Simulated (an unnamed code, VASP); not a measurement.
# InP in two plane-wave programs

One calculation is typed for both programs; each brings its own data sets. How far apart do they land? The cell is taken from a series of runs on this material, whose earlier steps may have relaxed, scaled, displaced or heated it; both programs get it as it stands.

Main program and level: unnamed code; plane waves, with VASP 6.6.1 beside it; LDA.

In doubt: the program warns that the response may not be converged on this k-mesh, which bears on the force constants and all frequencies.

## Step 1: Set-up

The structure is cubic, space group F-43m (No. 216). Conventional cell: a = 5.827 Å, b = 5.827 Å, c = 5.827 Å, α = 90.00°, β = 90.00°, γ = 90.00°. Nearest to P lie 4 In at 2.52 Å. Nearest to In lie 4 P at 2.52 Å. Farther neighbours are not listed.

## Step 2: unnamed code: zone-centre phonons, LDA

The unnamed code runs on its PAW soft_1 files.

Second derivatives magnify differences that forces hide, and they need a tight electronic threshold.

The input, input.yaml:

```yaml
crystal:
  lattice:
    - [5.8266610232, 0.0, 0.0]
    - [0.0, 5.8266610232, 0.0]
    - [0.0, 0.0, 5.8266610232]
  atoms:
    - { symbol: P, position: [0.25, 0.25, 0.25] }
    - { symbol: P, position: [0.75, 0.75, 0.25] }
    - { symbol: P, position: [0.75, 0.25, 0.75] }
    - { symbol: P, position: [0.25, 0.75, 0.75] }
    - { symbol: In, position: [0.0, 0.0, 0.0] }
    - { symbol: In, position: [0.5, 0.5, 0.0] }
    - { symbol: In, position: [0.5, 0.0, 0.5] }
    - { symbol: In, position: [0.0, 0.5, 0.5] }
kpoints:
  mp_grid: { grid: [6, 6, 6] }
hamiltonian:
  xc: lda
  pseudopotentials: { kind: paw, paw: { folder: soft_1 }, xc_functional: pbe }
scf:
  occupations: { method: fixed }
output:
  eigenvalues: true
phonons:
  method: dfpt
  dielectric: true
  rigid_motions: translations
```

Command:

```sh
dft run input.yaml --threads 4 --pin off --max-ram 16384MiB --backend cpu --events-out ev --progress --plain --runs-dir out
```

Numbers of over 12 decimals in the logs are rounded to 6 here.

The program printed:

```text
Engine: dft, aarch64-unknown-linux-gnu
Pseudopotentials: kind: paw
Pseudopotential: P, paw, valence charge 5, recommended cutoff 420 eV (normal), soft_1/P.paw
Pseudopotential: In, paw, valence charge 13, recommended cutoff 420 eV (normal), soft_1/In.paw
Functional definition: SPW92
  exchange = slater_x
  correlation = pw_c
Crystal: 8 atoms, lattice volume = 197.815 Å³
Basis set: ecut = 420 eV, 3887 PW (Γ), exchange–correlation on 80×80×80 points (8 copies of the dense FFT grid, shifted against one another)
Bands: 44, of which v1, the nominal top of the filled ones, is band 36 counted from 1 (35 counted from 0)
Symmetry: 96 space group operations
k-points: 68 of 216 (irreducible under 2 space group operations, time reversal used)
Non-local potential: P, projectors of the file, l = 0: 2, l = 1: 2, l = 2: 1
Non-local potential: In, projectors of the file, l = 0: 2, l = 1: 2, l = 2: 2, l = 3: 1
PAW form: soft (Blöchl's): semilocal exchange-correlation on the pseudo side does not see the compensation charge
PAW frozen core: P, regenerated for the run's functional, and the local potential with it (the file was generated under x = pbe(κ = 0.804, μ = 0.219515), c = pbe(β = 0.066725))
PAW frozen core: In, regenerated for the run's functional, and the local potential with it (the file was generated under x = pbe(κ = 0.804, μ = 0.219515), c = pbe(β = 0.066725))
PAW one-centre angular grid: P, 110 points (default); XC on 64 Gauss nodes
PAW one-centre angular grid: In, 590 points (default); XC on 64 Gauss nodes
Initial density: superposition of atomic densities (chi_scale 0.1, normalization cell, long waves kept (reshape's long-wave potential 0.00 eV rms))
Initial wavefunctions: pseudopotential atomic-orbital guess
Functional: x = slater, c = lda
SCF iter   1: F=—  HF=-24735.453342 eV  |F-HF|=—  |Δ(HF+E_count)|=         —  Δρ=3.29e-2  dr2=3.14e0  ethr=3.10e-3  ⟨swp⟩=6.5  Hψ=11683  notcnv=0  defer=301
preconditioner: auto → Resta (q_TF=auto, 2.305 Å⁻¹)  ε∞=4.0  [insulator: Δε(μ)=0.905 eV  Ē_g=13.037 eV  n_scr=32 (ndim 8)  ℏωp=22.4 eV  f_vac=0.000  ε∞_Penn≈4.0]
SCF iter   2: F=—  HF=-24734.574539 eV  |F-HF|=—  |Δ(HF+E_count)|=   8.79e-1  Δρ=1.74e-2  dr2=6.29e-1  ethr=3.10e-3  ⟨swp⟩=3.0  Hψ=4801  notcnv=0  defer=355
SCF iter   3: F=—  HF=-24734.424806 eV  |F-HF|=—  |Δ(HF+E_count)|=   1.50e-1  Δρ=4.06e-3  dr2=3.87e-2  ethr=8.73e-4  ⟨swp⟩=2.3  Hψ=3799  notcnv=0  defer=374
SCF iter   4: F=—  HF=-24734.418150 eV  |F-HF|=—  |Δ(HF+E_count)|=   6.66e-3  Δρ=8.41e-4  dr2=2.32e-3  ethr=5.38e-5  ⟨swp⟩=3.4  Hψ=5458  notcnv=0  defer=380
SCF iter   5: F=—  HF=-24734.418279 eV  |F-HF|=—  |Δ(HF+E_count)|=   1.29e-4  Δρ=3.47e-4  dr2=2.30e-4  ethr=3.22e-6  ⟨swp⟩=2.1  Hψ=5036  notcnv=0  defer=380
SCF iter   6: F=—  HF=-24734.418365 eV  |F-HF|=—  |Δ(HF+E_count)|=   8.61e-5  Δρ=2.98e-5  dr2=1.06e-6  ethr=3.19e-7  ⟨swp⟩=2.6  Hψ=5280  notcnv=0  defer=377
SCF iter   7: F=—  HF=-24734.418361 eV  |F-HF|=—  |Δ(HF+E_count)|=   4.04e-6  Δρ=3.80e-6  dr2=3.93e-8  ethr=1.47e-9  ⟨swp⟩=2.3  Hψ=4165  notcnv=0  defer=374
SCF iter   8: F=—  HF=-24734.418361 eV  |F-HF|=—  |Δ(HF+E_count)|=   1.67e-8  Δρ=7.08e-7  dr2=1.76e-9  ethr=5.46e-11  ⟨swp⟩=2.5  Hψ=3867  notcnv=0  defer=373
SCF iter   9: F=-24734.418361 eV  HF=-24734.418361 eV  |F-HF|=3.64e-12  |Δ(HF+E_count)|=  5.57e-10  Δρ=1.56e-7  dr2=9.06e-11  ethr=1.00e-12  ⟨swp⟩=18.4  Hψ=21761  notcnv=0
SCF 1 converged in 9 iterations: F = -24734.418361 eV  dr2 = 9.06e-11
  greatest PAW one-centre occupation: 0.982 electrons in one spin orbital (limit 2), on the In atom at site 7 (counted from 0), in its partial waves of l = 2
DFPT response loops at Γ: preconditioner auto → Resta (q_TF=auto, 2.305 Å⁻¹)  ε∞=10.2 (no band partly filled); β = 1.00, the filter's whole step (`scf.mixing.beta` (0.50) is not read by the response loops at its default; to damp them type it under 1.00, their step now; it binds the ground state too); Broyden in place of MSR1
── the response to a field inside a basis, on 10×10×10 k-points: an SCF that follows is theirs, and a resumed run solves both again ──
Bands: 37, of which v1, the nominal top of the filled ones, is band 36 counted from 1 (35 counted from 0)
k-points: 35
Initial density: handed on by an earlier stage of this run
Initial wavefunctions: pseudopotential atomic-orbital guess (no wavefunctions were taken with the density)
Eigensolver: Dense (35 Hₖ)
SCF iter   1: F=—  HF=-24734.251153 eV  |F-HF|=—  |Δ(HF+E_count)|=         —  Δρ=2.59e-4  dr2=7.61e-5  ethr=1.00e-1
preconditioner: auto → Resta (q_TF=auto, 2.305 Å⁻¹)  ε∞=4.4  [insulator: Δε(μ)=0.648 eV  Ē_g=12.131 eV  n_scr=32 (ndim 8)  ℏωp=22.4 eV  f_vac=0.009  ε∞_Penn≈4.4]
SCF iter   2: F=—  HF=-24734.251118 eV  |F-HF|=—  |Δ(HF+E_count)|=   3.51e-5  Δρ=1.01e-4  dr2=1.29e-5  ethr=1.06e-7
SCF iter   3: F=—  HF=-24734.251118 eV  |F-HF|=—  |Δ(HF+E_count)|=   1.54e-7  Δρ=3.18e-5  dr2=2.25e-6  ethr=1.79e-8
SCF iter   4: F=—  HF=-24734.251118 eV  |F-HF|=—  |Δ(HF+E_count)|=   2.51e-7  Δρ=5.74e-6  dr2=1.08e-7  ethr=3.13e-9
SCF iter   5: F=-24734.251118 eV  HF=-24734.251118 eV  |F-HF|=2.93e-9  |Δ(HF+E_count)|=   1.65e-8  Δρ=1.69e-6  dr2=5.81e-9  ethr=1.50e-10
SCF 1 converged in 5 iterations: F = -24734.251118 eV  dr2 = 5.81e-9
DFPT response loops at Γ: preconditioner auto → Resta (q_TF=auto, 2.305 Å⁻¹)  ε∞=9.6 (no band partly filled); β = 1.00, the filter's whole step (`scf.mixing.beta` (0.50) is not read by the response loops at its default; to damp them type it under 1.00, their step now; it binds the ground state too); Broyden in place of MSR1
WARN: field response: inside a basis, on 10×10×10 points, no mesh in reach settles it: take ε∞, Z* and everything formed from them with what they may err, as stated (eps_inf_uncertainty, zstar_uncertainty_e), and compare with field_mesh: kpoints on a denser kpoints.mp_grid
WARN: field response: ε∞ stands inside a basis, on 10×10×10 points; the force constants stand on the 6×6×6 k-mesh, whose period is 7.75 times the interband length at k = (0.0000, 0.0000, 0.0000), direct gap 0.576 eV, under 14: take them and everything formed from them as unconverged, and compare with a denser kpoints.mp_grid
SCF converged after 9 iterations
Free energy (F): -24734.418361 eV
Harris-Foulkes:  -24734.418361 eV  (|F-HF|=3.64e-12)
Internal energy: -24734.418361 eV  (E = F + TS)
E sigma→0 (E₀):  -24734.418361 eV
Fermi energy:    7.000577 eV
--- Per-component energies (eV) ---
  E_band       = -212.505781
  E_kinetic    = 1156.617596
  E_local      = -5300.384870  (includes V_loc(G=0)·N_el)
  E_nonlocal   = 1455.791271
  E_hartree    = 2117.015000
  E_xc         = -856.558658
  E_vxc        = -607.103116  (∫ρ·V_xc dr)
  E_paw        = -18396.896837  (= ΣΔE_a)
  E_vpaw       = -1151.457256  (= ΣTr[D̂ρ^β])
  E_aug_tail   = 0.000338  (compensation charges beyond the density's cutoff)
  E_ewald      = -4911.609746
  E_core_change = 1.607545  (= ΣΔE_core)
  E_smearing   = -0.000000  (= −TS)
  E_closure    = 0.000000  (closes the sum)
  Σ components = -24734.418361   (vs F -24734.418361, Δ=0.00e0)
--- Band table (eV; the first three rows and the last of 68) ---
  k-point 0: bands = [... 32 lower, 4.5825, 7.0006, 7.0006, 7.0006, 7.5763, 8.5719, 8.5719, 8.5719, ... 4 higher]
  k-point 1: bands = [... 32 lower, 4.6939, 6.0011, 6.7308, 6.7308, 8.5546, 8.6318, 9.0281, 9.0281, ... 4 higher]
  k-point 2: bands = [... 32 lower, 5.0184, 5.0184, 6.1425, 6.1425, 8.8636, 9.5888, 9.7231, 9.9455, ... 4 higher]
  k-point 67: bands = [... 32 lower, 5.9839, 5.9839, 5.9839, 5.9839, 8.3494, 8.3494, 8.3494, 8.3494, ... 4 higher]
--- Phonons (Γ-DFPT): 2 representative perturbations + reference, on 68 of 216 k-points (Σ response iterations 7) ---
  k mesh reduced under 2 symmetry operations, with k and −k counted as one. Each operation leaves every solved perturbation unchanged. A smaller set is not considered because the run solves the response to a homogeneous field
  ASR residual: 4.548e-5 → 0.000e0 eV/Å²; symmetrization residual: 3.535e-6 eV/Å²
  ASR residual per site (eV/Å²): 4.53e-7 4.53e-7 4.53e-7 4.53e-7 4.55e-5 4.55e-5 4.55e-5 4.55e-5
  Γ frequencies (cm⁻¹): 0.00 0.00 0.00 65.55 65.55 65.55 65.55 65.55 65.55 178.05 178.05 178.05 303.69 303.69 303.69 320.19 320.19 320.19 320.19 320.19 320.19 324.82 324.82 324.82
  ε∞ (high-frequency dielectric tensor):
       11.781559    -0.000000    -0.000000
       -0.000000    11.781559     0.000000
       -0.000000     0.000000    11.781559
  ε⁰ (static dielectric tensor: ions relaxed, cell fixed):
       14.484179    -0.000000    -0.000000
       -0.000000    14.484179    -0.000000
       -0.000000    -0.000000    14.484179
  ε⁰ − ε∞ (ionic part):
        2.702620    -0.000000    -0.000000
       -0.000000     2.702620    -0.000000
       -0.000000    -0.000000     2.702620
  softest optical mode at Γ: 65.55 cm⁻¹; the repairs (sum rule, projections) moved no ω² at Γ by more than (0.92 cm⁻¹)²
  Born effective charges Z* (e; rows j = field, columns β = displacement):
    site 0:
        -2.47202    0.00000   -0.00000
        -0.00000   -2.47202    0.00000
         0.00000    0.00000   -2.47202
    site 1:
        -2.47202    0.00000    0.00000
         0.00000   -2.47202    0.00000
         0.00000    0.00000   -2.47202
    site 2:
        -2.47202    0.00000   -0.00000
         0.00000   -2.47202   -0.00000
         0.00000    0.00000   -2.47202
    site 3:
        -2.47202   -0.00000   -0.00000
        -0.00000   -2.47202    0.00000
         0.00000    0.00000   -2.47202
    site 4:
         2.47202   -0.00000   -0.00000
        -0.00000    2.47202   -0.00000
        -0.00000   -0.00000    2.47202
    site 5:
[...]
site 6:
[...]
site 7:
[...]
Z* charge neutrality: 4.109e-2 e pre-enforcement
  solved inside a basis spanned on kpoints, on 10×10×10 k-points transformed towards the longest dipole, which do not settle them: ε∞ is read to err by 4.7e-1, Z* by 3.7e-1 e (field_mesh: kpoints solves on kpoints); Z* is corrected for what the basis lacks
  optical modes at Γ without the LO–TO term, one row a degenerate level:
      ω (cm⁻¹)  modes    IR ((D/Å)²/amu)
[...]
optical modes at Γ + LO–TO along q̂ = [1.0000, 0.0000, 0.0000]:
      ω (cm⁻¹)  modes    IR ((D/Å)²/amu)
[...]
optical modes at Γ + LO–TO along q̂ = [0.0000, 1.0000, 0.0000]:
      ω (cm⁻¹)  modes    IR ((D/Å)²/amu)
[...]
324.82      3             0.0000
        336.73      1            23.1183
  optical modes at Γ + LO–TO along q̂ = [0.0000, 0.0000, 1.0000]:
      ω (cm⁻¹)  modes    IR ((D/Å)²/amu)
         65.55      6             0.0000
        178.05      3             0.0000
        303.69      2            46.2367
        320.19      6             0.0000
        324.82      3             0.0000
        336.73      1            23.1183
```

Elapsed: 1.9 min, on 4 threads of Arm Neoverse V1, shared host; peak memory 2.5 GiB.

The column dr2 measures how far the density is from self-consistency, as an energy; F and HF (Harris–Foulkes) agree once it is small.

(Part 1 of 3 ends here.)

[Lines on the potential files, build, host, timing and source positions are cut from VASP's logs without a mark.]

[Logs are printed without paths, hosts, clocks, repeated set-up lines and the standing remarks that a program may print on its own settings, such as how far it seeks lower states.]

[Hosts, paths, dates, database ids (printed as entryN), source tags and the programs' standing remarks are cut or masked in the printed files.]

[VASP runs that did not converge can be left out without a line of their own.]
